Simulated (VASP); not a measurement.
OSZICAR of a VASP run on In (space group I4/mmm):

File OSZICAR:
```
       N       E                     dE             d eps       ncg     rms          rms(c)
DAV:   1     0.474676837763E+02    0.47468E+02   -0.42060E+03  2576   0.806E+02
DAV:   2    -0.141691950269E+01   -0.48885E+02   -0.48328E+02  2584   0.204E+02
DAV:   3    -0.253961228927E+01   -0.11227E+01   -0.11215E+01  2918   0.366E+01
DAV:   4    -0.255460475656E+01   -0.14992E-01   -0.14991E-01  2934   0.401E+00
DAV:   5    -0.255508696664E+01   -0.48221E-03   -0.48220E-03  2846   0.647E-01    0.231E+00
DAV:   6    -0.252731841330E+01    0.27769E-01   -0.56081E-02  2828   0.427E+00    0.111E+00
DAV:   7    -0.252252699072E+01    0.47914E-02   -0.17040E-02  2854   0.227E+00    0.269E-01
DAV:   8    -0.252225066934E+01    0.27632E-03   -0.56139E-04  2704   0.370E-01    0.363E-02
DAV:   9    -0.252225096019E+01   -0.29085E-06   -0.57131E-06  2840   0.252E-02
   1 F= -.25222510E+01 E0= -.25132294E+01  d E =-.180431E-01
```

Question: Which electronic solver shows in the log?

Answer: It is blocked Davidson (ALGO = Normal, or the opening steps of other solvers). The INCAR had ALGO = Normal.

Question: Can the final energy be trusted as converged?

Answer: Only in the electronic loop, which met EDIFF = 1E-6 well within NELM = 100 (PBE GGA, plane waves, VASP's PBE PAW potentials (set 64)). That doesn't show convergence with the basis: the cutoff was lowered to 210 eV from the base run's 300 eV, and the log can't tell how far this shifts the energy.

The structure comes from a computed database's In entry; how it stands against other phases isn't given here. The cell was not relaxed at this level. The run is one of a series of settings (ENCUT = 210 against the base run), some of them coarse on purpose.
